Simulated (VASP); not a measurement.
VASP ran on this input.

**KPOINTS**
```
Automatic mesh
0
Gamma
5 5 3
0 0 0
```

INCAR:
```
SYSTEM = SnSe2
PREC = Accurate
ENCUT = 400
EDIFF = 1E-6
NELM = 100
ALGO = Normal
LREAL = .FALSE.
LASPH = .TRUE.
ISMEAR = 0
SIGMA = 0.05
GGA = PE
LMAXMIX = 4
LWAVE = .FALSE.
LCHARG = .FALSE.
ISIF = 2
IBRION = 2
NSW = 40
EDIFFG = 0.01
```

File POSCAR:
```
SnSe2
1
    1.9050000000    -3.2995570000     0.0000000000
    1.9050000000     3.2995570000     0.0000000000
    0.0000000000     0.0000000000     6.1400000000
Sn Se
1 2
Direct
  0.0239192883   0.0390728377   0.0000000000
  0.3333330000   0.6666670000   0.2500000000
  0.6666670000   0.3333330000   0.7500000000
```

POTCAR, in this order: Sn_d Se (PBE.64 set). Program: vasp_std.

The resulting files:

### standard output
```
 POSCAR found type information on POSCAR SnSe
 POSCAR found :  2 types and       3 ions
 Reading from existing POTCAR
 Reading from existing POTCAR
 LDA part: xc-table for (Slater+PW92), standard interpolation
 POSCAR, INCAR and KPOINTS ok, starting setup
 WAVECAR not read
 entering main loop
       N       E                     dE             d eps       ncg     rms          rms(c)
DAV:   1     0.179833909997E+03    0.17983E+03   -0.10806E+04  1292   0.149E+03
DAV:   2     0.704829956354E+01   -0.17279E+03   -0.16996E+03  1406   0.348E+02
DAV:   3    -0.113812359329E+02   -0.18430E+02   -0.17861E+02  1574   0.113E+02
DAV:   4    -0.119402658968E+02   -0.55903E+00   -0.55856E+00  1599   0.210E+01
DAV:   5    -0.119513686714E+02   -0.11103E-01   -0.11101E-01  1988   0.302E+00    0.527E+00
DAV:   6    -0.116863849263E+02    0.26498E+00   -0.62022E-01  1915   0.901E+00    0.343E+00
DAV:   7    -0.116645893175E+02    0.21796E-01   -0.17970E-01  1704   0.308E+00    0.102E+00
DAV:   8    -0.116644226923E+02    0.16663E-03   -0.14366E-02  1596   0.130E+00    0.295E-01
DAV:   9    -0.116649594161E+02   -0.53672E-03   -0.15873E-03  1439   0.319E-01    0.877E-02
DAV:  10    -0.116649634757E+02   -0.40596E-05   -0.13455E-04  1929   0.969E-02    0.347E-02
DAV:  11    -0.116649981838E+02   -0.34708E-04   -0.53674E-05  1350   0.449E-02    0.794E-03
DAV:  12    -0.116649988684E+02   -0.68464E-06   -0.21324E-06  1580   0.134E-02
   1 F= -.11664999E+02 E0= -.11664999E+02  d E =-.116650E+02
 curvature:   0.00 expect dE= 0.000E+00 dE for cont linesearch  0.000E+00
 trial: gam= 0.00000 g(F)=  0.114E+00 g(S)=  0.000E+00 ort = 0.000E+00 (trialstep = 0.100E+01)
 search vector abs. value=  0.114E+00
 bond charge predicted
       N       E                     dE             d eps       ncg     rms          rms(c)
DAV:   1    -0.116997544622E+02   -0.34756E-01   -0.12125E+01  1334   0.239E+01    0.807E-01
DAV:   2    -0.117447786004E+02   -0.45024E-01   -0.47942E-01  2075   0.549E+00    0.313E-01
DAV:   3    -0.117445166428E+02    0.26196E-03   -0.34608E-03  1561   0.519E-01    0.224E-01
DAV:   4    -0.117443837537E+02    0.13289E-03   -0.10336E-03  1939   0.253E-01    0.960E-02
DAV:   5    -0.117443961445E+02   -0.12391E-04   -0.14308E-04  1499   0.850E-02    0.268E-02
DAV:   6    -0.117443962152E+02   -0.70721E-07   -0.59636E-06  1838   0.185E-02
   2 F= -.11744396E+02 E0= -.11744396E+02  d E =-.793973E-01
 trial-energy change:   -0.079397  1 .order   -0.080592   -0.114202   -0.046981
 step:   1.8733(harm=  1.6989)  dis= 0.07143  next Energy=   -11.764115 (dE=-0.991E-01)
 bond charge predicted
       N       E                     dE             d eps       ncg     rms          rms(c)
DAV:   1    -0.117311419960E+02    0.13254E-01   -0.92024E+00  1341   0.206E+01    0.687E-01
DAV:   2    -0.117641936832E+02   -0.33052E-01   -0.35213E-01  2108   0.476E+00    0.253E-01
DAV:   3    -0.117640049736E+02    0.18871E-03   -0.25162E-03  1526   0.441E-01    0.183E-01
DAV:   4    -0.117639153068E+02    0.89667E-04   -0.72832E-04  1972   0.223E-01    0.813E-02
DAV:   5    -0.117639246226E+02   -0.93157E-05   -0.96284E-05  1461   0.700E-02    0.216E-02
DAV:   6    -0.117639247977E+02   -0.17517E-06   -0.44278E-06  1839   0.156E-02
   3 F= -.11763925E+02 E0= -.11763925E+02  d E =-.989259E-01
 curvature:  -0.80 expect dE=-0.636E-03 dE for cont linesearch -0.451E-05
 trial: gam= 0.01403 g(F)=  0.798E-03 g(S)=  0.000E+00 ort =-0.804E-03 (trialstep = 0.117E+01)
 search vector abs. value=  0.798E-03
 reached required accuracy - stopping structural energy minimisation
```

### OUTCAR
```
------------------------ aborting loop because EDIFF is reached ----------------------------------------
  FORCE on cell =-STRESS in cart. coord.  units (eV):
  Direction    XX          YY          ZZ          XY          YZ          ZX
  --------------------------------------------------------------------------------------
  Total        1.5621660      1.5828207      0.9402547     -0.0106425     -0.0534829     -0.0539690
  in kB       32.4256575     32.8543835     19.5167322     -0.2209050     -1.1101370     -1.1202266
  external PRESSURE =      28.2655911 kB  Pullay stress =       0.0000000 kB
  volume of cell :       77.19
      direct lattice vectors                 reciprocal lattice vectors
     1.905000000 -3.299557000  0.000000000     0.262467192 -0.151535494  0.000000000
     1.905000000  3.299557000  0.000000000     0.262467192  0.151535494  0.000000000
     0.000000000  0.000000000  6.140000000     0.000000000  0.000000000  0.162866450
 POSITION                                       TOTAL-FORCE (eV/Angst)
 -----------------------------------------------------------------------------------
      0.04746      0.01981      6.13819        -0.055454     -0.023773      0.042977
      1.94683      1.12046      1.60643         0.006161     -0.009464     -0.078385
      1.93571     -1.09027      4.53538         0.049293      0.033237      0.035408
 -----------------------------------------------------------------------------------
    total drift:                                0.001021      0.000152      0.000172
  FREE ENERGIE OF THE ION-ELECTRON SYSTEM (eV)
  ---------------------------------------------------
  free  energy   TOTEN  =       -11.7639247977 eV

  energy  without entropy=      -11.7639247977  energy(sigma->0) =      -11.76392480

 reached required accuracy - stopping structural energy minimisation
```
(Selected blocks of OUTCAR.)

Problem. The run ends quietly. Is anything wrong with it?

Solution. The cause: EDIFFG is positive, so the stop tests the energy change and not the forces. The run ends without an error. Against the sound run, the energy per atom (σ→0) hardly moves; the pressure drops by 0.19 GPa; the largest force rises by 0.073 eV/Å. To mend it, set EDIFFG = -0.01.

The mended run (PBE GGA, plane waves, VASP's PBE PAW potentials (set 64)) converges, and its OSZICAR ends with
```
  10 F= -.11764925E+02 E0= -.11764925E+02  d E =-.386201E-04
```

The compound is SnSe2 in the 1T layered structure. In the starting cell atoms are displaced from their ideal sites.
